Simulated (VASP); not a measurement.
Data:

```
SnS2
1.0
    1.86150    -3.22421     0.00000
    1.86150     3.22421     0.00000
    0.00000     0.00000     6.01800
Sn S
1 2
Direct
  0.00000   0.00000   0.00000
  0.33333   0.66667   0.25000
  0.66667   0.33333   0.75000
```

Calculation: PBE GGA, VASP's PBE PAW potentials (set 64) (plane waves; VASP). Settings: 520 eV cut-off, 6×6×4 Γ-centred mesh, Gaussian smearing of 0.050 eV, potentials Sn S.

**Question.** Give the stress tensor in GPa (positive for a compressed cell).

**Answer.** 
```
-1.47   0.00   0.00
 0.00  -1.47   0.00
 0.00   0.00  -1.46
```
The pressure is its mean diagonal, -1.47 GPa.

The compound is SnS2 in the 1T layered structure. The cell was not relaxed at this level. The run is one of a series of settings (ENCUT = 520, POTCAR Sn S (PBE.64 set) against the base run), some of them coarse on purpose.
